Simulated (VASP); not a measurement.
Level of theory: PBEsol GGA, VASP's PBE PAW potentials (set 64) (plane waves; VASP 6.6.1).

VASP input:

POSCAR:
```
Si2N2O
1.0
  4.4652968690  -2.7626708141   0.0000000000
  4.4652968690   2.7626708141   0.0000000000
  0.0000000000   0.0000000000   4.8747152896
Si N O
4 4 2
Direct
  0.3274723783   0.0267166834   0.7291667641
  0.6725276217   0.9732833166   0.2291667641
  0.9732833166   0.6725276217   0.7291667641
  0.0267166834   0.3274723783   0.2291667641
  0.3429261284   0.0956257575   0.3848185051
  0.6570738716   0.9043742425   0.8848185051
  0.9043742425   0.6570738716   0.3848185051
  0.0956257575   0.3429261284   0.8848185051
  0.2091670580   0.7908329420   0.7792994615
  0.7908329420   0.2091670580   0.2792994615
```

KPOINTS:
```
K-points
0
G
4 4 4
0 0 0
```

### INCAR
```
LASPH  =  T   # aspherical one-centre terms
LCHARG  =  F
NELM  =  100   # most electronic steps
EDIFFG  =  -0.02   # ionic stop
SYSTEM  =  Si2N2O
LREAL  =  F
ENCUT  =  520   # plane-wave cut-off (eV)
EDIFF  =  1E-6
IBRION  =  2   # conjugate gradients
ALGO  =  Normal
GGA  =  PS
ISIF  =  3
NSW  =  60   # most ionic steps
PREC  =  Accurate
LWAVE  =  F
SIGMA  =  0.05   # width (eV)
ISMEAR  =  0
```

POTCAR, in this order: Si N O (PBE.64 set). Program: vasp_std.

What VASP printed:

**OUTCAR**
```
 ion  position               nearest neighbor table
   1  0.327  0.027  0.729-   9 1.63   5 1.73   6 1.73   8 1.73   4 2.95   4 2.95   2 2.97   2 2.97
                             3 3.05   3 3.05
   2  0.673  0.973  0.229-  10 1.63   6 1.73   5 1.73   7 1.73   3 2.95   3 2.95   1 2.97   1 2.97
                             4 3.05   4 3.05
   3  0.973  0.673  0.729-   9 1.63   7 1.73   8 1.73   6 1.73   2 2.95   2 2.95   4 2.97   4 2.97
                             1 3.05   1 3.05
   4  0.027  0.327  0.229-  10 1.63   8 1.73   7 1.73   5 1.73   1 2.95   1 2.95   3 2.97   3 2.97
                             2 3.05   2 3.05
   5  0.343  0.096  0.385-   1 1.73   2 1.73   4 1.73
   6  0.657  0.904  0.885-   2 1.73   1 1.73   3 1.73
   7  0.904  0.657  0.385-   3 1.73   4 1.73   2 1.73
   8  0.096  0.343  0.885-   4 1.73   3 1.73   1 1.73
   9  0.209  0.791  0.779-   1 1.63   3 1.63
  10  0.791  0.209  0.279-   2 1.63   4 1.63
  LATTYP: Found a base centered orthorhombic cell.
 ALAT       =     5.5253416282
 B/A-ratio  =     1.6162971159
 C/A-ratio  =     0.8822468578
 Subroutine PRICEL returns:
 Original cell was already a primitive cell.
 Subroutine GETGRP returns: Found  4 space group operations
The static configuration has the point symmetry C_1h.
 The point group associated with its full space group is C_2v.
The dynamic configuration has the point symmetry C_1h.
 Subroutine INISYM returns: Found  4 space group operations
 Subroutine IBZKPT returns following result:
 Found     21 irreducible k-points:

 Following reciprocal coordinates:
            Coordinates               Weight
  0.000000  0.000000  0.000000      1.000000
  0.250000  0.000000  0.000000      4.000000
  0.500000  0.000000  0.000000      2.000000
  0.250000  0.250000  0.000000      2.000000
  0.500000  0.250000  0.000000      4.000000
 -0.250000  0.250000  0.000000      2.000000
  0.500000  0.500000  0.000000      1.000000
  0.000000  0.000000  0.250000      2.000000
  0.250000  0.000000  0.250000      8.000000
...
```

OSZICAR:
```
       N       E                     dE             d eps       ncg     rms          rms(c)
DAV:   1     0.261194641929E+03    0.26119E+03   -0.24262E+04  1268   0.146E+03
DAV:   2    -0.762201628471E+02   -0.33741E+03   -0.32451E+03  1704   0.309E+02
DAV:   3    -0.957726615788E+02   -0.19552E+02   -0.19475E+02  1512   0.844E+01
DAV:   4    -0.961003693000E+02   -0.32771E+00   -0.32709E+00  1592   0.116E+01
DAV:   5    -0.961072796174E+02   -0.69103E-02   -0.69083E-02  1458   0.164E+00    0.249E+01
DAV:   6    -0.853141117740E+02    0.10793E+02   -0.44195E+01  1458   0.332E+01    0.116E+01
DAV:   7    -0.851607096019E+02    0.15340E+00   -0.16105E+00  1674   0.696E+00    0.512E+00
DAV:   8    -0.850976246798E+02    0.63085E-01   -0.88829E-02  1482   0.206E+00    0.164E+00
DAV:   9    -0.850952526036E+02    0.23721E-02   -0.19855E-02  1500   0.964E-01    0.303E-01
DAV:  10    -0.850969094675E+02   -0.16569E-02   -0.31216E-03  1634   0.368E-01    0.143E-01
DAV:  11    -0.850974760757E+02   -0.56661E-03   -0.62898E-04  1512   0.161E-01    0.444E-02
DAV:  12    -0.850975845158E+02   -0.10844E-03   -0.25308E-04  1696   0.927E-02    0.116E-02
DAV:  13    -0.850976029043E+02   -0.18389E-04   -0.54061E-05  1556   0.574E-02    0.113E-02
DAV:  14    -0.850976031193E+02   -0.21498E-06   -0.14726E-05  1512   0.281E-02    0.357E-03
DAV:  15    -0.850976033819E+02   -0.26258E-06   -0.49807E-06  1472   0.138E-02
   1 F= -.85097603E+02 E0= -.85097603E+02  d E =-.850976E+02
       N       E                     dE             d eps       ncg     rms          rms(c)
DAV:   1    -0.850981171855E+02   -0.51407E-03   -0.35936E-02  1344   0.128E+00    0.155E-01
DAV:   2    -0.850977148311E+02    0.40235E-03   -0.14965E-03  1512   0.279E-01    0.490E-02
DAV:   3    -0.850976980320E+02    0.16799E-04   -0.34367E-04  1482   0.115E-01    0.237E-02
DAV:   4    -0.850976892627E+02    0.87693E-05   -0.57726E-05  1488   0.518E-02    0.138E-02
DAV:   5    -0.850976872880E+02    0.19746E-05   -0.10696E-05  1506   0.224E-02    0.409E-03
DAV:   6    -0.850976873267E+02   -0.38665E-07   -0.15328E-06   894   0.883E-03
   2 F= -.85097687E+02 E0= -.85097687E+02  d E =-.839448E-04
       N       E                     dE             d eps       ncg     rms          rms(c)
DAV:   1    -0.850977700356E+02   -0.82748E-04   -0.42538E-03  1332   0.441E-01    0.540E-02
DAV:   2    -0.850977201970E+02    0.49839E-04   -0.17808E-04  1512   0.966E-02    0.172E-02
DAV:   3    -0.850977177937E+02    0.24033E-05   -0.43127E-05  1482   0.408E-02    0.842E-03
DAV:   4    -0.850977165791E+02    0.12146E-05   -0.68200E-06  1452   0.178E-02    0.495E-03
DAV:   5    -0.850977159820E+02    0.59712E-06   -0.11965E-06   840   0.758E-03
   3 F= -.85097716E+02 E0= -.85097716E+02  d E =-.112600E-03
       N       E                     dE             d eps       ncg     rms          rms(c)
DAV:   1    -0.850978442187E+02   -0.12764E-03   -0.36581E-02  1302   0.125E+00    0.591E-02
DAV:   2    -0.850978457823E+02   -0.15636E-05   -0.74666E-04  1512   0.170E-01    0.322E-02
DAV:   3    -0.850978206215E+02    0.25161E-04   -0.92874E-05  1496   0.727E-02    0.141E-02
DAV:   4    -0.850978175571E+02    0.30643E-05   -0.15009E-05  1488   0.285E-02    0.598E-03
DAV:   5    -0.850978168735E+02    0.68359E-06   -0.48271E-06  1426   0.134E-02
   4 F= -.85097817E+02 E0= -.85097817E+02  d E =-.100892E-03
```

File OUTCAR:
```
------------------------ aborting loop because EDIFF is reached ----------------------------------------
  FORCE on cell =-STRESS in cart. coord.  units (eV):
  Direction    XX          YY          ZZ          XY          YZ          ZX
  --------------------------------------------------------------------------------------
  Total       -0.0245702      0.0157701      0.0536638      0.0000000      0.0000000      0.0000000
  in kB       -0.3275992      0.2102655      0.7155113      0.0000000      0.0000000      0.0000000
  external PRESSURE =       0.1993925 kB  Pullay stress =       0.0000000 kB
  volume of cell :      120.16
      direct lattice vectors                 reciprocal lattice vectors
     4.466487661 -2.762257428  0.000000000     0.111944785 -0.181011370  0.000000000
     4.466487661  2.762257428  0.000000000     0.111944785  0.181011370  0.000000000
     0.000000000  0.000000000  4.869848923     0.000000000  0.000000000  0.205345179
  FREE ENERGIE OF THE ION-ELECTRON SYSTEM (eV)
  ---------------------------------------------------
  free  energy   TOTEN  =       -85.0978168735 eV

  energy  without entropy=      -85.0978168735  energy(sigma->0) =      -85.09781687

 reached required accuracy - stopping structural energy minimisation
```
(Selected blocks of OUTCAR.)

### CONTCAR
```
Si2N2O
   1.00000000000000
     4.4664876614143587   -2.7622574278816292    0.0000000000000000
     4.4664876614143587    2.7622574278816292    0.0000000000000000
     0.0000000000000000    0.0000000000000000    4.8698489225030794
  Si              N               O
     4     4     2
Direct
     0.3273963546872250    0.0266096114006977    0.7291641187118252
     0.6726036453127752    0.9733903885993023    0.2291641187118252
     0.9733903885993023    0.6726036453127752    0.7291641187118252
     0.0266096114006977    0.3273963546872250    0.2291641187118252
     0.3429056237625951    0.0956767559186376    0.3846104969993155
     0.6570943762374047    0.9043232440813626    0.8846104969993156
     0.9043232440813626    0.6570943762374047    0.3846104969993155
     0.0956767559186376    0.3429056237625951    0.8846104969993156
     0.2093262986849379    0.7906737013150621    0.7797207684777223
     0.7906737013150621    0.2093262986849379    0.2797207684777223
```

The structure comes from a computed database's Si2N2O entry (Cmc2_1), a phase known from measurement. This run relaxes it. Symmetry was kept, so distortions that lower it aren't found. The start is the result of an earlier pass.
